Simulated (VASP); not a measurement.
WBr6, 7 atoms in the cell. It takes space group P-6m2 (No. 187, hexagonal). Conventional cell: a = 5.460 Å, b = 5.460 Å, c = 9.956 Å, α = 90.00°, β = 90.00°, γ = 120.00°. Around W (site symmetry -6m2) lie 6 Br at 3.26 Å. Br (site symmetry m) has 2 Br at 2.40 Å as nearest neighbours. The cell was built by a generator and needn't be a form met in nature.

- Program: VASP 6.6.1
- Task: relaxation of cell and atoms
- Functional: PBE
- Potentials or basis: VASP PAW PBE potentials, release 64 (W_sv, Br)
- Cutoff: 520 eV
- k mesh: 3 × 3 × 2
- Occupations: gaussian, width 0.15 eV
- Spin: no spin polarisation
- Further INCAR settings: PREC = Normal; ALGO = Fast; EDIFF = 0.0001; IBRION = 2; EDIFFG = -0.08; NSW = 24; ISIF = 3

Potentials or basis: VASP PAW PBE potentials, release 64 (W_sv, Br).

Launch:

```sh
$ cat potpaw_PBE.64/W_sv/POTCAR potpaw_PBE.64/Br/POTCAR > POTCAR
$ mpirun -np 1 vasp_std > vasp.out
```

Hardware: 1 thread of Intel(R) Xeon(R) Platinum 8488C (Sapphire Rapids) (shared host).

Problem. Estimate the wall time of this run.

Solution. It took 9.4 min on 1 thread of Intel(R) Xeon(R) Platinum 8488C (Sapphire Rapids), with other jobs on the host, peak memory 0.26 GiB. Counts: scf iterations 301, k points 6, ion steps 23.
